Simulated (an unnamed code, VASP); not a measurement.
## Cross-check of WSeS between VASP and the unnamed code

One calculation is typed for both programs; each brings its own data sets. How far apart do they land? Of the first pair: The cell is taken from a series of runs on this material, whose earlier steps may have relaxed, scaled, displaced or heated it; both programs get it as it stands.

Calculated with the unnamed code; plane waves, with VASP 6.6.1 beside it; PBEsol.

## (1) Starting point

The cell holds 3 atoms: 1 W, 1 S and 1 Se. Its edges and angles: a = 3.300 Å, b = 3.300 Å, c = 20.000 Å, α = 90.0°, β = 90.0°, γ = 120.0°. Vacuum lies along c.

## (2) VASP: single point, PBEsol, pair 1

A single point takes one fixed geometry, so differences don't come from the geometry; what else differs is listed under the comparison.

Lines of VASP's logs that name or quote its potential files are left out.

INCAR

```
SYSTEM = WSeS
PREC = Accurate
ENCUT = 520
EDIFF = 1E-06
NELM = 120
ISMEAR = 0
SIGMA = 0.1
LREAL = .FALSE.
ALGO = Normal
GGA = PS
NBANDS = 15
LASPH = .TRUE.
LORBIT = 11
LWAVE = .FALSE.
LCHARG = .FALSE.
ISIF = 2
LDIPOL = .TRUE.
IDIPOL = 3
DIPOL = 0.5 0.5 0.498
LVHAR = .TRUE.
GGA_COMPAT = .FALSE.
EFERMI = MIDGAP
NELMDL = -8
KPAR = 2
```

POSCAR

```
WSeS
1.0
    3.3000000000      0.0000000000      0.0000000000
   -1.6500000000      2.8578800000      0.0000000000
    0.0000000000      0.0000000000     20.0000000000
W S Se
1 1 1
Direct
    0.3333330000      0.6666670000      0.5000000000
    0.6666663333      0.3333336667      0.5800000000
    0.6666663333      0.3333336667      0.4150000000
```

KPOINTS

```
Automatic mesh
0
Gamma
6 6 1
0 0 0
```

The projector-augmented-wave data sets are W, S and Se (PBE family, release 64).

Started as:

```bash
mpirun -np 2 vasp_std
```

Numbers of over 12 decimals in the logs are rounded to 6 here.

The program printed:

```text
[banner, memory and clock lines left out]
running    2 mpi-ranks, on    1 nodes
 distrk:  each k-point on    1 cores,    2 groups
 distr:  one band on    1 cores,    1 groups

 POSCAR found type information on POSCAR W S Se
 POSCAR found :  3 types and       3 ions
|                                                                             |
|               ----> ADVICE to this user running VASP <----                  |
|                                                                             |
|     You enforced a specific xc type in the INCAR file but a different       |
|     [... a line on the potential file left out ...]
|     I HOPE YOU KNOW WHAT YOU ARE DOING!                                     |
|                                                                             |

 LDA part: xc-table for (Slater+PW92), standard interpolation
 POSCAR, INCAR and KPOINTS ok, starting setup
 FFT: planning ... GRIDC
 FFT: planning ... GRID_SOFT
 FFT: planning ... GRID
 WAVECAR not read
 entering main loop
       N       E                     dE             d eps       ncg     rms          rms(c)
DAV:   1     0.116204983357E+03    0.11620E+03   -0.61135E+03   210   0.881E+02
DAV:   2    -0.125652961369E+02   -0.12877E+03   -0.11999E+03   342   0.173E+02
DAV:   3    -0.252246970815E+02   -0.12659E+02   -0.12561E+02   287   0.638E+01
DAV:   4    -0.254625254231E+02   -0.23783E+00   -0.23722E+00   296   0.105E+01
DAV:   5    -0.254670018290E+02   -0.44764E-02   -0.44759E-02   273   0.139E+00
DAV:   6    -0.254671770968E+02   -0.17527E-03   -0.17526E-03   295   0.283E-01
DAV:   7    -0.254671861038E+02   -0.90070E-05   -0.90061E-05   289   0.610E-02
DAV:   8    -0.254671865030E+02   -0.39918E-06   -0.39924E-06   263   0.121E-02    0.225E+01
DAV:   9    -0.243649127369E+02    0.11023E+01   -0.32759E+00   321   0.133E+01    0.900E+00
DAV:  10    -0.242175683565E+02    0.14734E+00   -0.13195E+00   287   0.931E+00    0.557E+00
DAV:  11    -0.241006007574E+02    0.11697E+00   -0.20903E-01   259   0.388E+00    0.535E-01
DAV:  12    -0.241000779035E+02    0.52285E-03   -0.30740E-02   294   0.119E+00    0.312E-01
DAV:  13    -0.240987695511E+02    0.13084E-02   -0.32082E-03   280   0.408E-01    0.175E-01
DAV:  14    -0.240986886742E+02    0.80877E-04   -0.42605E-04   287   0.143E-01    0.111E-01
[...]
DAV:  19    -0.240990031035E+02   -0.46599E-04   -0.53534E-06   266   0.138E-02    0.843E-03
DAV:  20    -0.240990354178E+02   -0.32314E-04   -0.20842E-06   250   0.707E-03    0.243E-03
DAV:  21    -0.240990474699E+02   -0.12052E-04   -0.22867E-06   242   0.561E-03    0.191E-03
DAV:  22    -0.240990549694E+02   -0.74995E-05   -0.62649E-07   247   0.372E-03    0.229E-03
DAV:  23    -0.240990600773E+02   -0.51079E-05   -0.13953E-07   238   0.163E-03    0.944E-04
DAV:  24    -0.240990660061E+02   -0.59289E-05   -0.17968E-07   225   0.177E-03    0.693E-04
DAV:  25    -0.240990698751E+02   -0.38689E-05   -0.13295E-07   224   0.132E-03    0.799E-04
DAV:  26    -0.240990707095E+02   -0.83441E-06   -0.20106E-08   203   0.481E-04
   1 F= -.24099071E+02 E0= -.24099071E+02  d E =-.713987E-29
```

Hardware: 2 MPI ranks of Intel Xeon Platinum 8259CL at 2.50GHz (Skylake/Cascade Lake), shared host.

OUTCAR, selected parts (step 2):

```text
ion  position               nearest neighbor table
   1  0.333  0.667  0.500-   2 2.49   2 2.49   2 2.49   3 2.55   3 2.55   3 2.55
   2  0.667  0.333  0.580-   1 2.49   1 2.49   1 2.49
   3  0.667  0.333  0.415-   1 2.55   1 2.55   1 2.55

  LATTYP: Found a hexagonal cell.
 ALAT       =     3.3000000000
 C/A-ratio  =     6.0606060606

 Subroutine GETGRP returns: Found  6 space group operations
 (whereof  6 operations were pure point group operations)

The static configuration has the point symmetry C_3v.

 Found      7 irreducible k-points:

   k-points           NKPTS =      7   k-points in BZ     NKDIM =      7   number of bands    NBANDS=     15

   dimension x,y,z NGX =    28 NGY =   28 NGZ =  150
   dimension x,y,z NGXF=    56 NGYF=   56 NGZF=  300

   ENCUT  =  520.0 eV  38.22 Ry    6.18 a.u.   6.14  6.14 37.19*2*pi/ulx,y,z

   NELECT =      18.0000    total number of electrons

 k-points in reciprocal lattice and weights: Automatic mesh
   0.00000000  0.00000000  0.00000000       0.028
   0.16666667 -0.00000000  0.00000000       0.167
   0.33333333 -0.00000000  0.00000000       0.167
   0.50000000 -0.00000000  0.00000000       0.083
   0.16666667  0.16666667  0.00000000       0.167
   0.33333333  0.16666667  0.00000000       0.333
   0.33333333  0.33333333  0.00000000       0.056

 dipolmoment           0.000000      0.000000      0.033814 electrons x Angstroem

 average (electrostatic) potential at core
       1 -47.7678       2 -93.5965       3 -60.2530

 E-fermi :  -1.4288

 k-point     1 :       0.0000    0.0000    0.0000
  band No.  band energies     occupation
    ...
      5      -4.7046      2.00000
      6      -4.2986      2.00000
      7      -3.5266      2.00000
      8      -3.5266      2.00000
      9      -2.3691      2.00000
     10       0.4049      0.00000
     11       0.4049      0.00000
     12       0.8060      0.00000
     13       0.8060      0.00000
     14       2.1630      0.00000
    ...

 k-point     2 :       0.1667   -0.0000    0.0000
  band No.  band energies     occupation
    ...
      5      -5.0702      2.00000
      6      -4.4373      2.00000
      7      -3.9830      2.00000
      8      -3.5802      2.00000
      9      -2.6401      2.00000
     10      -0.1099      0.00000
     11       0.2753      0.00000
     12       0.2867      0.00000
     13       1.1450      0.00000
     14       2.9926      0.00000
    ...

 k-point     3 :       0.3333   -0.0000    0.0000
  band No.  band energies     occupation
    ...
      5      -6.3755      2.00000
      6      -4.9471      2.00000
      7      -4.1174      2.00000
      8      -3.5610      2.00000
      9      -3.3358      2.00000
     10      -0.0160      0.00000
     11       0.0245      0.00000
     12       1.0137      0.00000
     13       1.8268      0.00000
     14       3.8147      0.00000
    ...

  Total       -3.9340947     -3.9340841     -3.7106380     -0.0000000      0.0000000      0.0000000
  in kB      -33.4170007    -33.4169110    -31.5189141     -0.0000000      0.0000000      0.0000000
  external PRESSURE =     -32.7842753 kB  Pullay stress =       0.0000000 kB

  energy-cutoff  :      520.00
  volume of cell :      188.62
      direct lattice vectors                 reciprocal lattice vectors
     3.300000000  0.000000000  0.000000000     0.303030303  0.174954862  0.000000000
    -1.650000000  2.857880000  0.000000000     0.000000000  0.349909723  0.000000000
     0.000000000  0.000000000 20.000000000     0.000000000  0.000000000  0.050000000

 POSITION                                       TOTAL-FORCE (eV/Angst)
 -----------------------------------------------------------------------------------
     -0.00000      1.90525     10.00000        -0.000000      0.000000      0.979297
      1.65000      0.95263     11.60000         0.000000     -0.000000     -1.623780
      1.65000      0.95263      8.30000         0.000000      0.000000      0.644483
 -----------------------------------------------------------------------------------
    total drift:                                0.001513     -0.000863     -0.000099

  FREE ENERGIE OF THE ION-ELECTRON SYSTEM (eV)
  ---------------------------------------------------
  free  energy   TOTEN  =       -24.0990707095 eV

  energy  without entropy=      -24.0990707095  energy(sigma->0) =      -24.09907071

 vacuum level on the upper side and lower side of the slab         3.564         2.916

 total charge
# of ion       s       p       d       tot
------------------------------------------
    1        0.518   0.600   4.101   5.219
    2        1.352   2.291   0.000   3.643
    3        1.476   2.329   0.064   3.869
--------------------------------------------------
tot          3.346   5.220   4.165  12.731

[... 3 further parts left out ...]
```

This run has no spin polarisation, so a moment on W, if there is one, isn't seen.

## (3) the unnamed code: single point, PBEsol, pair 1

The unnamed code runs on its PAW soft_1 files.

The same cell, functional, mesh and smearing now go to the unnamed code, which takes its cutoff from its data sets.

input.yaml

```yaml
crystal:
  lattice:
    - [3.3, 0.0, 0.0]
    - [-1.65, 2.85788, 0.0]
    - [0.0, 0.0, 20.0]
  atoms:
    - { symbol: W, position: [0.333333, 0.666667, 0.5] }
    - { symbol: S, position: [0.666667, 0.333333, 0.58] }
    - { symbol: Se, position: [0.666667, 0.333333, 0.415] }
  periodic: [true, true, false]
kpoints:
  mp_grid: { grid: [6, 6, 1] }
hamiltonian:
  xc: pbesol
  pseudopotentials: { kind: paw, paw: { folder: soft_1 }, xc_functional: pbe }
scf:
  occupations: { method: gaussian, width: 0.1 }
output:
  forces: true
  stress: true
  eigenvalues: true
```

Started as:

```bash
dft run input.yaml --threads 4 --pin off --max-ram 16384MiB --backend cpu --events-out ev --progress --plain --runs-dir out
```

The program printed:

```text
Warning: crystal.periodic: the lattice vector that does not repeat stood 0.000° off the slab's normal, 20.000 Å along it as the deck builds it. The run solves the slab on a vector along the normal, 30.400 Å long, with every atom where it was (on the deck's vector they left 16.70 Å outside them, and the widest stretch free of ions among them is 1.70 Å). A fractional position that the run reports is one of the run's ce [...]
Warning: the atoms were moved onto the symmetric positions of the space group found under crystal.symmetry.tolerance 1.0e-5 (fractional; no operation is sought that the atoms, as they stand in a round, miss by more than twice it, and no atom is moved by as much as it), and the run uses the moved positions. Before a round's move an operation carried an atom to 4.40e-6 Å from where it should land, the largest such dist [...]
crystal.periodic: the lattice vector that does not repeat stood 0.000° off the slab's normal, 20.000 Å along it as the deck builds it. The run solves the slab on a vector along the normal, 30.400 Å long, with every atom where it was (on the deck's vector they left 16.70 Å outside them, and the widest stretch free of ions among them is 1.70 Å). A fractional position that the run reports is one of the run's cell, which [...]
Engine: dft, aarch64-unknown-linux-gnu
Pseudopotentials: kind: paw
Pseudopotential: W, paw, valence charge 14, recommended cutoff 420 eV (normal), soft_1/W.paw
Pseudopotential: S, paw, valence charge 6, recommended cutoff 420 eV (normal), soft_1/S.paw
Pseudopotential: Se, paw, valence charge 16, recommended cutoff 420 eV (normal), soft_1/Se.paw
Functional definition: PBEsol
  exchange = pbesol_x
  correlation = pbesol_c
Crystal: 3 atoms, lattice volume = 286.703 Å³
Basis set: ecut = 420 eV, 5705 PW (Γ), exchange–correlation on 48×48×432 points (8 copies of the dense FFT grid, shifted against one another)
Bands: 22, of which v1, the nominal top of the filled ones, is band 18 counted from 1 (17 counted from 0)
Symmetry: 6 space group operations
Space group: P3m1 (ITA 156), of the structure as read, at distance tolerance 6.6e-5 Å
k-points: 7 of 36 (time reversal used)
Non-local potential: W, projectors of the file, l = 0: 3, l = 1: 2, l = 2: 2, l = 3: 1
Non-local potential: S, projectors of the file, l = 0: 2, l = 1: 2, l = 2: 1
Non-local potential: Se, projectors of the file, l = 0: 2, l = 1: 2, l = 2: 3, l = 3: 1
PAW form: soft (Blöchl's): semilocal exchange-correlation on the pseudo side does not see the compensation charge
PAW frozen core: W, regenerated for the run's functional, and the local potential with it (the file was generated under x = pbe(κ = 0.804, μ = 0.219515), c = pbe(β = 0.066725))
PAW frozen core: S, regenerated for the run's functional, and the local potential with it (the file was generated under x = pbe(κ = 0.804, μ = 0.219515), c = pbe(β = 0.066725))
PAW frozen core: Se, regenerated for the run's functional, and the local potential with it (the file was generated under x = pbe(κ = 0.804, μ = 0.219515), c = pbe(β = 0.066725))
PAW one-centre angular grid: W, 590 points (default); XC on 64 Gauss nodes
PAW one-centre angular grid: S, 110 points (default); XC on 64 Gauss nodes
PAW one-centre angular grid: Se, 590 points (default); XC on 64 Gauss nodes
Initial density: superposition of atomic densities (neutral atoms: chi_scale 0, normalization atom)
Initial wavefunctions: pseudopotential atomic-orbital guess
Functional: x = pbesol(κ = 0.804, μ = 0.123457), c = pbesol(β = 0.046)
SCF iter   1: F=—  HF=-16569.099297 eV  |F-HF|=—  |Δ(HF+E_count)|=         —  Δρ=1.80e-2  dr2=1.33e0  ethr=3.10e-3  ⟨swp⟩=14.6  Hψ=1275  notcnv=0
preconditioner: auto → Resta (q_TF=auto, 1.931 Å⁻¹)  ε∞=2.2  [insulator: Δε(μ)=1.570 eV  Ē_g=8.417 eV  σ=0.100 eV  W_gap=1.00  n_scr=18 (ndim 8)  ℏωp=9.3 eV  f_vac=0.762  D(μ)=0.00/eV (n_scr^D=0)  ε∞_Penn≈2.2  vacuum switching on, ρ_ref=5.1e-3 e/Å³]
SCF iter   2: F=—  HF=-16568.821918 eV  |F-HF|=—  |Δ(HF+E_count)|=   2.77e-1  Δρ=8.79e-3  dr2=9.14e-1  ethr=3.10e-3  ⟨swp⟩=3.7  Hψ=323  notcnv=0
SCF iter   3: F=—  HF=-16568.817351 eV  |F-HF|=—  |Δ(HF+E_count)|=   4.57e-3  Δρ=6.86e-3  dr2=1.02e0  ethr=2.54e-3  ⟨swp⟩=4.0  Hψ=284  notcnv=0
SCF iter   4: F=—  HF=-16568.719547 eV  |F-HF|=—  |Δ(HF+E_count)|=   9.78e-2  Δρ=2.53e-3  dr2=2.67e-2  ethr=2.54e-3  ⟨swp⟩=3.1  Hψ=266  notcnv=0
SCF iter   5: F=—  HF=-16568.721736 eV  |F-HF|=—  |Δ(HF+E_count)|=   2.19e-3  Δρ=1.66e-3  dr2=7.12e-3  ethr=7.40e-5  ⟨swp⟩=3.3  Hψ=326  notcnv=0
SCF iter   6: F=—  HF=-16568.720467 eV  |F-HF|=—  |Δ(HF+E_count)|=   1.27e-3  Δρ=4.62e-4  dr2=6.67e-4  ethr=1.98e-5  ⟨swp⟩=3.0  Hψ=287  notcnv=0
SCF iter   7: F=—  HF=-16568.720508 eV  |F-HF|=—  |Δ(HF+E_count)|=   4.14e-5  Δρ=1.61e-4  dr2=1.07e-4  ethr=1.85e-6  ⟨swp⟩=2.4  Hψ=244  notcnv=0
SCF iter   8: F=—  HF=-16568.720548 eV  |F-HF|=—  |Δ(HF+E_count)|=   3.95e-5  Δρ=3.58e-5  dr2=3.32e-6  ethr=2.97e-7  ⟨swp⟩=3.1  Hψ=285  notcnv=0
SCF iter   9: F=—  HF=-16568.720539 eV  |F-HF|=—  |Δ(HF+E_count)|=   8.55e-6  Δρ=1.88e-5  dr2=1.06e-6  ethr=9.22e-9  ⟨swp⟩=3.4  Hψ=328  notcnv=0
SCF iter  10: F=-16568.720539 eV  HF=-16568.720539 eV  |F-HF|=6.49e-9  |Δ(HF+E_count)|=   8.02e-8  Δρ=2.92e-6  dr2=5.74e-8  ethr=2.78e-10  ⟨swp⟩=10.6  Hψ=1094  notcnv=0
SCF 1 converged in 10 iterations: F = -16568.720539 eV  dr2 = 5.74e-8
  greatest PAW one-centre occupation: 1.000 electrons in one spin orbital (limit 2), on the Se atom at site 2 (counted from 0), in its partial waves of l = 2
SCF converged after 10 iterations
Free energy (F): -16568.720539 eV
Harris-Foulkes:  -16568.720539 eV  (|F-HF|=6.49e-9)
Internal energy: -16568.720539 eV  (E = F + TS)
E sigma→0 (E₀):  -16568.720539 eV
Fermi energy:    -4.667703 eV
--- Per-component energies (eV) ---
  E_band       = -1142.883829
  E_kinetic    = 633.659690
  E_local      = -79290.241395  (includes V_loc(G=0)·N_el)
  E_nonlocal   = -340.671508
  E_hartree    = 39309.359842
  E_xc         = -436.704293
  E_vxc        = -401.743752  (∫ρ·V_xc dr)
  E_paw        = -11129.322542  (= ΣΔE_a)
  E_vpaw       = -362.605040  (= ΣTr[D̂ρ^β])
  E_aug_tail   = -0.000222  (compensation charges beyond the density's cutoff)
  E_ewald      = 34683.907629
  E_core_change = 1.292259  (= ΣΔE_core)
  E_smearing   = -0.000000  (= −TS)
  E_closure    = 0.000000  (closes the sum)
  Σ components = -16568.720539   (vs F -16568.720539, Δ=0.00e0)
--- Forces (eV/Å), atoms counted from 1 ---
  atom   1  W      0.00000000     0.00000000     0.96467474
  atom   2  S     -0.00000000     0.00000000    -1.56890541
  atom   3  Se     0.00000000    -0.00000000     0.60429365
  max |Σ_I F_I| component: 6.30e-5 eV/Å
--- 2D stress c σ (N/m, compression-positive) ---
       -6.368835       0.000000       0.000000
       -0.000000      -6.368835      -0.000000
        0.000000       0.000000       0.000000
  P = ½ c Tr σ = -6.3688 N/m
--- Band table (eV; the first three rows and the last of 7) ---
  k-point 0: bands = [... 14 lower, -7.5562, -6.7766, -6.7766, -5.6026, -2.8391, -2.8391, -2.4514, -2.4514]
  k-point 1: bands = [... 14 lower, -7.6938, -7.2305, -6.8351, -5.8755, -3.3548, -2.9652, -2.9567, -2.0999]
  k-point 2: bands = [... 14 lower, -8.2017, -7.3686, -6.8165, -6.5784, -3.2470, -3.2016, -2.2308, -1.4042]
  k-point 6: bands = [... 14 lower, -9.1627, -8.6174, -7.7571, -5.4606, -3.8748, -2.5187, -1.9585, -0.6547]
```

Run time: 2.4 s. Hardware: 4 threads of Arm Neoverse V1, shared host; peak memory 0.51 GiB.

## (4) Side by side

Known differences besides the potentials themselves: the unnamed code cuts the interaction across the vacuum, VASP repeats the sheet with a dipole correction (LDIPOL); the data sets hold 36 valence electrons in the unnamed code (on its PAW soft_1 files) and 18 in VASP; the cutoff is 420 eV in the unnamed code and 520 eV in VASP; the unnamed code makes its cores anew for this functional, VASP keeps those of its PBE data sets. Total energies have different zeros and are not compared.

The two programs side by side:

| quantity | unnamed code | VASP | difference |
| --- | --- | --- | --- |
| gap on the k mesh (eV) | 1.586 | 1.575 | +0.011 |

Forces (eV/Å; atoms numbered as in POSCAR):

| atom | unnamed code x, y, z | VASP x, y, z |
| --- | --- | --- |
| W1 | 0.000, 0.000, 0.965 | 0.000, 0.000, 0.979 |
| S2 | 0.000, 0.000, -1.569 | 0.000, 0.000, -1.624 |
| Se3 | 0.000, 0.000, 0.604 | 0.000, 0.000, 0.644 |

The forces differ by 23 meV/Å r.m.s., which is 3.5 % of the r.m.s. force of 0.668 eV/Å (both taken over all components). A gap on the mesh is an upper bound, since the band edges may lie between its points; neither run holds spin-orbit coupling, which can move the band edges of a compound of W. Where the cell holds vacuum, a pressure given here is an average over it and none of the material.

## (5) Further runs

Further runs change the set-up of one program: the unnamed code's method, potentials or start, or VASP's data sets, cutoff or form of LDA. The table gives the unnamed code less VASP for each quantity, since a change that brings one quantity closer may part another.

| run | r.m.s. force difference (meV/Å) | gap on the k mesh (eV) |
| --- | --- | --- |
| as above | 23 | 0.011 |
| VASP with the data sets W, S and Se_sv_GW and a cutoff of 620 eV | 35 | 0.0092 |

## (6) the unnamed code: relaxation, PBEsol

The two programs are compared at the cell with which this relaxation starts, whose forces are those of its first step.

The structure compared here is the start of the unnamed-code relaxation; VASP solves that cell, so the two are compared at the walk's first step.

input.yaml, the sections that differ from step 3:

```yaml
crystal:
  lattice:
    - [3.2390661806, 0.0, 0.0]
    - [-1.6195330903, 2.805113597, 0.0]
    - [0.0, 0.0, 30.4]
  atoms:
    - { symbol: W, position: [0.3333333333, 0.6666666667, 0.3297456079] }
    - { symbol: S, position: [0.6666666667, 0.3333333333, 0.3801879083] }
    - { symbol: Se, position: [0.6666666667, 0.3333333333, 0.2736191153] }
  periodic: [true, true, false]
kpoints:
  mp_grid: { grid: [12, 12, 1] }
scf:
  occupations: { method: fixed }
relax:
  adjacent_minimum: "off"
  f_tol: 0.001
  max_steps: 60
# hamiltonian, output: as in step 3
```

The program printed:

```text
[...]
--- Relaxed structure (5 steps of the walk, 5 accepted, 0 SCFs on fresh bases) ---
  F+E_penalty+E_count = -16568.87790588 eV   max|allowed force component| = 5.396e-5 eV/Å
  cell:  # Å, volume = 276.2128 Å³
    - [3.239066, 0.0, 0.0]
    - [-1.619533, 2.805114, 0.0]
    - [0.0, 0.0, 30.4]
  atoms:
    - { symbol: W, position: [0.333333, 0.666667, 0.329742] }
    - { symbol: S, position: [0.666667, 0.333333, 0.379795] }
    - { symbol: Se, position: [0.666667, 0.333333, 0.274015] }
[key lines of the parts left out:]
SCF converged after 4 iterations
Free energy (F): -16568.877906 eV
Fermi energy:    -5.503871 eV
P = ½ c Tr σ = -1.6171 N/m
```

Elapsed: 19 s, on 4 threads of Arm Neoverse V1, shared host; peak memory 0.61 GiB.

(Continued in part 2 of 2.)

[Lines on the potential files, build, host, timing and source positions are cut from VASP's logs without a mark.]

[Logs are printed without paths, hosts, clocks, repeated set-up lines and the standing remarks that a program may print on its own settings, such as how far it seeks lower states.]

[Hosts, paths, dates, database ids (printed as entryN), source tags and the programs' standing remarks are cut or masked in the printed files.]

[VASP runs that did not converge can be left out without a line of their own.]
